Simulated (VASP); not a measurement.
Data:

```xyz
2
Lattice="0.0000 2.9797 2.9797 2.9797 0.0000 2.9797 2.9797 2.9797 0.0000" Properties=species:S:1:pos:R:3 pbc="T T T"
Cs     0.0000     0.0000     0.0000
F      2.9797     2.9797     2.9797
```

Calculation: PBEsol GGA, VASP's PBE PAW potentials (set 64) (plane waves; VASP 6.6.1). Numerical set-up: 520 eV cut-off, 8×8×8 Γ-centred mesh, Gaussian smearing of 0.010 eV, potentials Cs_sv F.

Question: Give the electronic dielectric tensor ε∞ (DFPT, local fields included).

Answer: 
```
2.42  0.00  0.00
0.00  2.42  0.00
0.00  0.00  2.42
```

Question: Give the Born effective charges.

Answer: 
| atom | Z*xx | Z*yy | Z*zz | mean |
|---|---|---|---|---|
| Cs1 | 1.33 | 1.33 | 1.33 | 1.33 |
| F2 | -1.33 | -1.33 | -1.33 | -1.33 |

Question: And the static tensor with the ions free?

Answer: 
```
9.42  0.00  0.00
0.00  9.42  0.00
0.00  0.00  9.42
```

Question: Which frequencies do the optical Γ-point modes have (no LO-TO splitting)?

Answer: 120 (×3) cm⁻¹.

The compound is CsF in the rock salt structure. It was relaxed first.
